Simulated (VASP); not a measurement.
Band gaps of SrHfO₃ (space group Pm-3m) from VASP (PAW), without and with spin-orbit coupling. Semilocal levels are at their own relaxed cell, hybrids and mBJ at PBE's; 0.00 means no gap at that level. Unless said otherwise, spin-orbit coupling is left out, though it shifts the bands of the heavy elements here.

The cell of the PBEsol run:

```cif
data_HfO3Sr
_chemical_formula_sum 'Sr1 Hf1 O3'
_space_group_name_H-M_alt 'P 1'
_space_group_IT_number 1
_cell_length_a 4.09648
_cell_length_b 4.09648
_cell_length_c 4.09648
_cell_angle_alpha 90.000
_cell_angle_beta 90.000
_cell_angle_gamma 90.000
loop_
_space_group_symop_operation_xyz
  'x, y, z'
loop_
_atom_site_label
_atom_site_type_symbol
_atom_site_fract_x
_atom_site_fract_y
_atom_site_fract_z
_atom_site_occupancy
Sr1 Sr 0.50000 0.50000 0.50000 1
Hf1 Hf 0.00000 0.00000 0.00000 1
O1 O 0.00000 0.50000 0.00000 1
O2 O 0.50000 0.00000 0.00000 1
O3 O 0.00000 0.00000 0.50000 1
```

```json
[
 {"level": "PBEsol", "gap without SOC (eV)": "3.69", "gap with SOC (eV)": "?", "shift (eV)": "?"}
]
```

Task: Fill in the missing entries.

Result: 
- PBEsol, gap with SOC (eV): 3.58
- PBEsol, shift (eV): -0.11

Only levels that ran to the end are used. Left out are those held back, those with too coarse a band path, GW runs whose mesh misses a band edge, hybrids' fits of cells that aren't cubic and levels without matching references; a question may draw on a part of the rest.

The structure comes from a computed database's SrHfO3 entry (Pm-3m); how it stands against other phases isn't given here. It was relaxed first. Symmetry was kept, so distortions that lower it aren't found.
